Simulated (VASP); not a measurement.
Computed with LDA (Ceperley-Alder, Perdew-Zunger), VASP's LDA PAW potentials (set 64) (plane waves; VASP).

Input for VASP

INCAR:
```
! general
SYSTEM =Li2Se
PREC   =Accurate
ENCUT  =520   ! plane-wave cut-off (eV)
LREAL  =.FALSE.
LASPH  =.TRUE.   ! aspherical one-centre terms
ICHARG =11   ! fixed density

! electronic loop
EDIFF  =1E-7
NELM   =100
ALGO   =Normal
LMAXMIX=4

! smearing
ISMEAR =0   ! Gaussian
SIGMA  =0.05

! output
LWAVE  =.FALSE.
LCHARG =.FALSE.
LORBIT =11   ! lm-projected
```

**POSCAR**
```
Li2Se
5.8525060
  0.0000000000   0.5000000046   0.5000000046
  0.5000000046   0.0000000000   0.5000000046
  0.5000000046   0.5000000046   0.0000000000
Li Se
2 1
Direct
  0.2500000000   0.2500000000   0.2500000000
  0.7500000000   0.7500000000   0.7500000000
  0.0000000000   0.0000000000   0.0000000000
```

File KPOINTS:
```
k-points along high-symmetry lines
15
Line-mode
Reciprocal
  0.000000   0.000000   0.000000 ! GAMMA
  0.500000   0.000000   0.500000 ! X

  0.500000   0.000000   0.500000 ! X
  0.625000   0.250000   0.625000 ! U

  0.375000   0.375000   0.750000 ! K
  0.000000   0.000000   0.000000 ! GAMMA

  0.000000   0.000000   0.000000 ! GAMMA
  0.500000   0.500000   0.500000 ! L

  0.500000   0.500000   0.500000 ! L
  0.500000   0.250000   0.750000 ! W

  0.500000   0.250000   0.750000 ! W
  0.500000   0.000000   0.500000 ! X
```

POTCAR, in this order: Li_sv Se (LDA.64 set). Program: vasp_std. Read from the step before: CHGCAR.

Output

OSZICAR:
```
       N       E                     dE             d eps       ncg     rms          rms(c)
DAV:   1     0.358922673337E+02    0.35892E+02   -0.57565E+03  1800   0.117E+03
DAV:   2    -0.578582475004E+01   -0.41678E+02   -0.39799E+02  2202   0.188E+02
DAV:   3    -0.112588433135E+02   -0.54730E+01   -0.54552E+01  3200   0.534E+01
DAV:   4    -0.114744015535E+02   -0.21556E+00   -0.21538E+00  2504   0.112E+01
DAV:   5    -0.114785335971E+02   -0.41320E-02   -0.41317E-02  2740   0.138E+00
DAV:   6    -0.114786033816E+02   -0.69785E-04   -0.69784E-04  2532   0.143E-01
DAV:   7    -0.114786052666E+02   -0.18850E-05   -0.18850E-05  2796   0.169E-02
DAV:   8    -0.114786053199E+02   -0.53315E-07   -0.53310E-07  2534   0.226E-03
   1 F= -.11478605E+02 E0= -.11478605E+02  d E =-.178876E-26
```

### OUTCAR
```
 val. band max:        1.4453661829   @ k =   0.0000   0.0000   0.0000

 cond. band min:       4.1832028181   @ k =   0.5000   0.0000   0.5000



 k-point     1 :       0.0000    0.0000    0.0000
  band No.  band energies     occupation
      1     -42.1774      2.00000
      2     -42.1402      2.00000
      3     -10.1835      2.00000
      4       1.4454      2.00000
      5       1.4454      2.00000
      6       1.4454      2.00000
      7       4.9933      0.00000
      8       6.9413      0.00000
      9       6.9413      0.00000
     10       6.9413      0.00000

 k-point     2 :       0.0357    0.0000    0.0357
  band No.  band energies     occupation
      1     -42.1772      2.00000
      2     -42.1403      2.00000
      3     -10.1774      2.00000
      4       1.3832      2.00000
      5       1.4150      2.00000
      6       1.4150      2.00000
      7       5.0671      0.00000
      8       6.9511      0.00000
      9       6.9919      0.00000
     10       6.9919      0.00000

 k-point     3 :       0.0714    0.0000    0.0714
  band No.  band energies     occupation
      1     -42.1768      2.00000
      2     -42.1408      2.00000
      3     -10.1591      2.00000
      4       1.2141      2.00000
      5       1.3280      2.00000
      6       1.3280      2.00000
      7       5.2641      0.00000
      8       6.9799      0.00000
      9       7.1390      0.00000
     10       7.1390      0.00000

 k-point     4 :       0.1071    0.0000    0.1071
  band No.  band energies     occupation
      1     -42.1759      2.00000
      2     -42.1414      2.00000
      3     -10.1295      2.00000
      4       0.9754      2.00000
      5       1.1957      2.00000
      6       1.1957      2.00000
      7       5.5242      0.00000
      8       7.0267      0.00000
      9       7.3712      0.00000
     10       7.3712      0.00000

 k-point     5 :       0.1429    0.0000    0.1429
  band No.  band energies     occupation
...
```

The density is held fixed in this step, so its total energy and stress have no physical meaning.

The compound is Li2Se in the antifluorite structure. It was relaxed first, which changed the volume by -7 %.
